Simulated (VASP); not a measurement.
VASP runs on TeOs (space group Cmcm) share one base input (PBE GGA, plane waves, VASP's PBE PAW potentials (set 64)) and change the settings named in each case.

KPOINTS:
```
Automatic mesh
0
Gamma
3 3 3
0 0 0
```

### INCAR
```
ALGO = Normal
EDIFF = 1E-6
ENCUT = 300
GGA = PE
ISIF = 2
ISMEAR = -1
LASPH = .TRUE.
LCHARG = .FALSE.
LMAXMIX = 6
LREAL = .FALSE.
LWAVE = .FALSE.
NELM = 100
PREC = Accurate
SIGMA = 0.1
SYSTEM = TeOs
```

**POSCAR**
```
TeOs
1
    2.5274420000    -6.6788570000     0.0000000000
    2.5274420000     6.6788570000     0.0000000000
    0.0000000000     0.0000000000     4.9808830000
Te Os
2 2
Direct
  0.5640000000   0.4360000000   0.2500000000
  0.4360000000   0.5640000000   0.7500000000
  0.8547500000   0.1452500000   0.2500000000
  0.1452500000   0.8547500000   0.7500000000
```

POTCAR, in this order: Te Os (PBE.64 set). Program: vasp_std.

```csv
change,E(σ→0) (eV/atom),pressure (GPa),largest force (eV/Å),−TS (eV)
base run,-3.1401,-11.29,1.014,-0.6755
"GGA removed, POTCAR Te Os (LDA.64 set)",-3.6077,-13.71,0.856,-0.6770
"GGA_COMPAT = .FALSE., LNONCOLLINEAR = .TRUE., LSORBIT = .TRUE., MAGMOM = 0.0 0.0 0.0 0.0 0.0 0.0 0.0 0.0 0.0 0.0 0.0 0.0, program vasp_ncl",-3.6437,-10.03,0.954,-0.4903
KPOINTS 6×6×6 Γ-centred mesh,-3.1622,___,___,___
```

### Question
Complete the blanks.

### Answer

- KPOINTS 6×6×6 Γ-centred mesh, pressure (GPa): -11.47
- KPOINTS 6×6×6 Γ-centred mesh, largest force (eV/Å): 0.878
- KPOINTS 6×6×6 Γ-centred mesh, −TS (eV): -0.6429

Energies of different potentials or functionals have different zeros.  Unless said otherwise, spin-orbit coupling is left out, though it shifts the bands of the heavy elements here. At 300 eV the pressure can carry a Pulay error.

Left out are runs that ran out of time, are held back, or changed the cell or the kind of run, fixed moments of cells without a moment, rows past the twelfth, gaps on odd meshes, pressures of charged cells and columns that move by less than the noise.

The structure was generated: TeOs was put into an ordered model structure, which need not be its known phase. The cell was not relaxed at this level and is strongly stretched (42 Å³ per atom), hence the large negative pressure, and forces remain on its atoms. The collinear runs are without spin polarisation, and the spin-orbit run starts from zero moments, though Os atoms this far apart may carry moments. VASP warned that the highest band is occupied, so more bands are needed, and the energies, forces, pressures and −TS are not converged in the number of bands.
